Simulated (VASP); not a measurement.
# KBeBr3 (perovskite type (invented)) (Pm-3m) in VASP: vibrations by perturbation theory with LDA

Aim: the vibrations by perturbation theory of KBeBr3 (perovskite type (invented)) with LDA.

Program: VASP 6.6.1. These are calculated values, not measurements. Logs are shortened: lines on timing, memory, paths and dates and some standing lists are left out, and cuts for length are marked.

## (1) The cell of the first run

Symmetry: Pm-3m, No. 221, cubic system. The conventional cell has a = 4.858 Å, b = 4.858 Å, c = 4.858 Å, α = 90.00°, β = 90.00°, γ = 90.00°. Within 4.5 Å of K (site symmetry m-3m) lie 12 Br at 3.44 Å and 8 Be at 4.21 Å. Within 3.2 Å of Be (site symmetry m-3m) lie 6 Br at 2.43 Å. Within 3.2 Å of Br (site symmetry 4/mmm) lie 2 Be at 2.43 Å.

## (2) Vibrations by perturbation theory, LDA

Input file INCAR:

```
SYSTEM = KBeBr3
PREC     = Accurate       ! precision mode
ENCUT    = 520            ! plane-wave cutoff, eV
EDIFF    = 1E-8           ! SCF threshold, eV
ISMEAR   = 0              ! smearing method
SIGMA    = 0.01           ! smearing width, eV
LREAL    = .FALSE.        ! projectors in reciprocal space
LASPH    = .TRUE.         ! aspherical terms in the spheres
NELM     = 80             ! most SCF steps
ALGO     = Normal         ! electronic algorithm
ISIF     = 2              ! what is computed and relaxed
LWAVE    = .FALSE.        ! write WAVECAR
LCHARG   = .FALSE.        ! write CHGCAR
NBANDS   = 24             ! bands
IBRION   = 8              ! ionic algorithm
NSW      = 1              ! ionic steps
LEPSILON = .TRUE.         ! dielectric tensor by DFPT
```

Input file KPOINTS:

```
regular mesh
0
G
  6 6 6
  0 0 0
```

Input file POSCAR:

```
KBeBr3
1.0
    4.8582781118      0.0000000000      0.0000000000
    0.0000000000      4.8582781118      0.0000000000
    0.0000000000      0.0000000000      4.8582781118
K Be Br
1 1 3
Direct
    0.0000000000      0.0000000000      0.0000000000
    0.5000000000      0.5000000000      0.5000000000
    0.5000000000      0.5000000000      0.0000000000
    0.5000000000      0.0000000000      0.5000000000
    0.0000000000      0.5000000000      0.5000000000
```

Potentials or basis: VASP PAW LDA potentials, release 64 (K_sv, Be, Br).

Run with:

```sh
cat potpaw_LDA.64/K_sv/POTCAR potpaw_LDA.64/Be/POTCAR potpaw_LDA.64/Br/POTCAR > POTCAR
mpirun -np 1 vasp_std > vasp.out
```

OUTCAR:

```text
SYSTEM = KBeBr3
   PREC = Accurate
   ENCUT = 520
   EDIFF = 1E-8
   ISMEAR = 0
   LREAL = .FALSE.
   LASPH = .TRUE.
   NELM = 80
   ISIF = 2
   IBRION = 8
   NSW = 1
   LEPSILON = .TRUE.

 ion  position               nearest neighbor table
   1  0.000  0.000  0.000-
   2  0.500  0.500  0.500-   3 2.43   4 2.43   5 2.43   3 2.43   4 2.43   5 2.43
   3  0.500  0.500  0.000-   2 2.43   2 2.43
   4  0.500  0.000  0.500-   2 2.43   2 2.43
   5  0.000  0.500  0.500-   2 2.43   2 2.43

  LATTYP: Found a simple cubic cell.
 ALAT       =     4.8582781118

  Lattice vectors:

 A1 = (   4.8582781118,   0.0000000000,   0.0000000000)
 A2 = (   0.0000000000,   4.8582781118,   0.0000000000)
 A3 = (   0.0000000000,   0.0000000000,   4.8582781118)

Analysis of symmetry for initial positions (statically):
=====================================================================
 Subroutine PRICEL returns:
 Original cell was already a primitive cell.

 Routine SETGRP: Setting up the symmetry group for a
 simple cubic supercell.

 Subroutine GETGRP returns: Found 48 space group operations
 (whereof 48 operations were pure point group operations)
 out of a pool of 48 trial point group operations.

The static configuration has the point symmetry O_h .

Analysis of symmetry for dynamics (positions and initial velocities):
=====================================================================
 Subroutine PRICEL returns:
 Original cell was already a primitive cell.

 Routine SETGRP: Setting up the symmetry group for a
 simple cubic supercell.

 Subroutine GETGRP returns: Found 48 space group operations
 (whereof 48 operations were pure point group operations)
 out of a pool of 48 trial point group operations.

The dynamic configuration has the point symmetry O_h .

 Subroutine INISYM returns: Found 48 space group operations
 (whereof 48 operations are pure point group operations),
 and found     1 'primitive' translations

----------------------------------------------------------------------------------------

                                     Primitive cell

  volume of cell :     114.6693

  direct lattice vectors                    reciprocal lattice vectors
     4.858278112  0.000000000  0.000000000     0.205834244  0.000000000  0.000000000
     0.000000000  4.858278112  0.000000000     0.000000000  0.205834244  0.000000000
     0.000000000  0.000000000  4.858278112     0.000000000  0.000000000  0.205834244

  length of vectors
     4.858278112  4.858278112  4.858278112     0.205834244  0.205834244  0.205834244

  position of ions in fractional coordinates (direct lattice)
     0.000000000  0.000000000  0.000000000
     0.500000000  0.500000000  0.500000000
     0.500000000  0.500000000  0.000000000
     0.500000000  0.000000000  0.500000000
     0.000000000  0.500000000  0.500000000

  ion indices of the primitive-cell ions
   primitive index   ion index
                 1           1
                 2           2
                 3           3
                 4           4
                 5           5

----------------------------------------------------------------------------------------

 KPOINTS: regular mesh

Automatic generation of k-mesh.
 Grid dimensions read from file:
 generate k-points for:    6    6    6

 Generating k-lattice:

[... 707 lines left out ...]

 PIEZOELECTRIC TENSOR FIELD DIRECTION 3  (C/m^2)
 -----------------------------------------------------------------------------
     0.00030  0.00000  0.00000
     0.00000  0.00030 -0.00000
    -0.00000  0.00000 -0.00042

[... ionic steps 4 to 9 ...]

--------------------------------------- Ionic step       10  -------------------------------------------

------------------------ aborting loop because EDIFF is reached ----------------------------------------

[... ionic steps 11 to 11 ...]

--------------------------------------- Ionic step       12  -------------------------------------------

 Free energy of the ion-electron system (eV)
  ---------------------------------------------------
  ---------------------------------------------------
  free energy    TOTEN  =        -0.14828961 eV

  energy without entropy =       -0.14828961

------------------------ aborting loop because EDIFF is reached ----------------------------------------

 INTERNAL STRAIN TENSOR  FOR ION    3  DIRECTION 3   (eV/Angst):
 -----------------------------------------------------------------------------
    -0.00656  0.00000  0.00000
     0.00000 -0.00656  0.00000
     0.00000 -0.00000 -0.00469

 MACROSCOPIC STATIC DIELECTRIC TENSOR (including local field effects in DFT)
 ------------------------------------------------------
           4.547799    -0.000000     0.000000
          -0.000000     4.547799    -0.000000
          -0.000000    -0.000000     4.547799
 ------------------------------------------------------

 PIEZOELECTRIC TENSOR (including local field effects)  for field in x, y, z        (e  Angst)
          XX          YY          ZZ          XY          YZ          ZX
  --------------------------------------------------------------------------------
  x     0.00000     0.00000     0.00000     0.00000     0.00000     0.00000
  y     0.00000     0.00000     0.00000     0.00000     0.00000     0.00000
  z     0.00000     0.00000     0.00000     0.00000     0.00000     0.00000

 PIEZOELECTRIC TENSOR (including local field effects)  for field in x, y, z        (C/m^2)
          XX          YY          ZZ          XY          YZ          ZX
  --------------------------------------------------------------------------------
  x     0.00000     0.00000     0.00000     0.00000     0.00000     0.00000
  y     0.00000     0.00000     0.00000     0.00000     0.00000     0.00000
  z     0.00000     0.00000     0.00000     0.00000     0.00000     0.00000

 BORN EFFECTIVE CHARGES (including local field effects) (in |e|, cummulative output)
 ---------------------------------------------------------------------------------
 ion    1
    1     1.29086     0.00000    -0.00000
    2    -0.00000     1.29086    -0.00000
    3    -0.00000    -0.00000     1.29086
 ion    2
    1     3.11721     0.00000    -0.00000
    2    -0.00000     3.11721    -0.00000
    3     0.00000     0.00000     3.11721
 ion    3
    1    -0.67929    -0.00000     0.00000
    2    -0.00000    -0.67929     0.00000
    3    -0.00000    -0.00000    -3.04949
 ion    4
    1    -0.67929    -0.00000    -0.00000
    2    -0.00000    -3.04949     0.00000
    3     0.00000     0.00000    -0.67929
 ion    5
    1    -3.04949    -0.00000     0.00000
    2     0.00000    -0.67929     0.00000
    3     0.00000     0.00000    -0.67929

 INTERNAL STRAIN TENSOR FOR ION    5 for displacements in x,y,z  (eV/Angst):
          X           Y           Z          XY          YZ          ZX
  --------------------------------------------------------------------------------
  x     0.00000     0.00000     0.00000     0.00000     0.00000     0.00000
  y     0.00000     0.00000     0.00000     0.00000     0.00000     0.00000
  z     0.00000     0.00000     0.00000     0.00000     0.00000     0.00000

 SECOND DERIVATIVES (NOT SYMMETRIZED)
 ------------------------------------
               1X          1Y          1Z          2X          2Y          2Z          3X          3Y          3Z          4X          4Y          4Z          5X          5Y          5Z
  1X    -0.951769   -0.000000   -0.000000    0.084246   -0.000000   -0.000000    0.437206   -0.000000    0.000000    0.437206    0.000000   -0.000000   -0.006890    0.000000   -0.000000
  1Y    -0.000000   -0.951769   -0.000000   -0.000000    0.084246   -0.000000   -0.000000    0.437206    0.000000    0.000000   -0.006890   -0.000000    0.000000    0.437206   -0.000000
  1Z    -0.000000    0.000000   -0.951769   -0.000000   -0.000000    0.084246    0.000000   -0.000000   -0.006890   -0.000000    0.000000    0.437206    0.000000   -0.000000    0.437206
  2X     0.081162    0.000000   -0.000000    2.456019    0.000000   -0.000000   -0.481348    0.000000   -0.000000   -0.481348   -0.000000   -0.000000   -1.574485    0.000000    0.000000
  2Y    -0.000000    0.081162    0.000000    0.000000    2.456019   -0.000000    0.000000   -0.481348   -0.000000   -0.000000   -1.574485    0.000000   -0.000000   -0.481348   -0.000000
  2Z     0.000000   -0.000000    0.081162   -0.000000   -0.000000    2.456019    0.000000    0.000000   -1.574485   -0.000000   -0.000000   -0.481348   -0.000000   -0.000000   -0.481348
  3X     0.431569    0.000000    0.000000   -0.483859    0.000000    0.000000   -1.572064    0.000000    0.000000   -0.293371    0.000000    0.000000    1.917724    0.000000    0.000000
  3Y     0.000000    0.431569    0.000000    0.000000   -0.483859    0.000000    0.000000   -1.572064    0.000000    0.000000    1.917724    0.000000    0.000000   -0.293371    0.000000
  3Z     0.000000   -0.000000   -0.011187    0.000000    0.000000   -1.575091   -0.000000    0.000000   -2.245950    0.000000   -0.000000    1.916114   -0.000000    0.000000    1.916114
  4X     0.431569    0.000000    0.000000   -0.483859    0.000000    0.000000   -0.293371    0.000000    0.000000   -1.572064    0.000000    0.000000    1.917724    0.000000    0.000000
  4Y     0.000000   -0.011187    0.000000    0.000000   -1.575091    0.000000   -0.000000    1.916114    0.000000    0.000000   -2.245950   -0.000000    0.000000    1.916114   -0.000000
  4Z     0.000000    0.000000    0.431569    0.000000    0.000000   -0.483859    0.000000    0.000000    1.917724    0.000000    0.000000   -1.572064    0.000000    0.000000   -0.293371
  5X    -0.011187    0.000000   -0.000000   -1.575091    0.000000    0.000000    1.916114   -0.000000    0.000000    1.916114    0.000000   -0.000000   -2.245950    0.000000   -0.000000
  5Y     0.000000    0.431569    0.000000    0.000000   -0.483859    0.000000    0.000000   -0.293371    0.000000    0.000000    1.917724    0.000000    0.000000   -1.572064    0.000000
  5Z     0.000000    0.000000    0.431569    0.000000    0.000000   -0.483859    0.000000    0.000000    1.917724    0.000000    0.000000   -0.293371    0.000000    0.000000   -1.572064

 Eigenvectors and eigenvalues of the dynamical matrix
 ----------------------------------------------------

   1 f  =    3.929778 THz    24.691521 2PiTHz  131.083271 cm-1    16.252247 meV
             X         Y         Z           dx          dy          dz
      0.000000  0.000000  0.000000    -0.008850    0.021529    0.171866
      2.429139  2.429139  2.429139    -0.004114    0.010008    0.079890
      2.429139  2.429139  0.000000     0.022886   -0.055673    0.742309
      2.429139  0.000000  2.429139     0.022886    0.092988   -0.444435
      0.000000  2.429139  2.429139    -0.038225   -0.055673   -0.444435
[... 105 lines left out ...]
  15 f/i=    8.371623 THz    52.600460 2PiTHz  279.247292 cm-1    34.622236 meV
             X         Y         Z           dx          dy          dz
      0.000000  0.000000  0.000000    -0.003081    0.009893   -0.000000
      2.429139  2.429139  2.429139    -0.290197    0.931863   -0.000000
      2.429139  2.429139  0.000000     0.021186   -0.068030    0.000000
      2.429139  0.000000  2.429139     0.021186   -0.184043    0.000000
      0.000000  2.429139  2.429139     0.057314   -0.068030    0.000000

--------------------------------------------------------------------------------------------------------

 MACROSCOPIC STATIC DIELECTRIC TENSOR IONIC CONTRIBUTION
 ------------------------------------------------------
           4.532514    -0.000000    -0.000000
          -0.000000     4.532514     0.000000
          -0.000000     0.000000     4.532514
 ------------------------------------------------------

 ELASTIC MODULI CONTR FROM IONIC RELAXATION (kBar)
 Direction    XX          YY          ZZ          XY          YZ          ZX
 --------------------------------------------------------------------------------
 XX           0.0000      0.0000      0.0000      0.0000      0.0000      0.0000
 YY           0.0000      0.0000      0.0000      0.0000      0.0000      0.0000
 ZZ           0.0000      0.0000      0.0000      0.0000      0.0000      0.0000
 XY           0.0000      0.0000      0.0000      0.0000      0.0000      0.0000
 YZ           0.0000      0.0000      0.0000      0.0000      0.0000      0.0000
 ZX           0.0000      0.0000      0.0000      0.0000      0.0000      0.0000
 --------------------------------------------------------------------------------

 PIEZOELECTRIC TENSOR IONIC CONTR  for field in x, y, z        (C/m^2)
          XX          YY          ZZ          XY          YZ          ZX
  --------------------------------------------------------------------------------
  x     0.00000     0.00000     0.00000     0.00000     0.00000     0.00000
  y     0.00000     0.00000     0.00000     0.00000     0.00000     0.00000
  z     0.00000     0.00000     0.00000     0.00000     0.00000     0.00000
```

Wall time 14 min (1 thread of AMD EPYC 9R45 (Zen 5), shared host); peak memory 0.55 GiB.

What came out:

- Electronic dielectric tensor (diagonal): 4.55
- Born charges (mean of the diagonal): K +1.29; Be +3.12; Br -1.47 e
- Highest phonon frequency at Γ, LO-TO splitting left out: 131 cm⁻¹
- Most unstable mode: 279i cm⁻¹

Phonon frequencies in cm⁻¹ (negative: imaginary):
| q point | frequencies |
| --- | --- |
| (0.000, 0.000, 0.000) | -279 -279 -279 0 0 0 66 66 66 85 85 85 131 131 131 |

Electronic dielectric tensor:
```
4.55 0.00 0.00
0.00 4.55 0.00
0.00 0.00 4.55
```

Born effective charge tensors (e):
atom 1, K
```
1.29 0.00 0.00
0.00 1.29 0.00
0.00 0.00 1.29
```
atom 2, Be
```
3.12 0.00 0.00
0.00 3.12 0.00
0.00 0.00 3.12
```
atom 3, Br
```
-0.68  0.00  0.00
 0.00 -0.68  0.00
 0.00  0.00 -3.05
```
atom 4, Br
```
-0.68  0.00  0.00
 0.00 -3.05  0.00
 0.00  0.00 -0.68
```
atom 5, Br
```
-3.05  0.00  0.00
 0.00 -0.68  0.00
 0.00  0.00 -0.68
```

Caveat: some modes are imaginary.
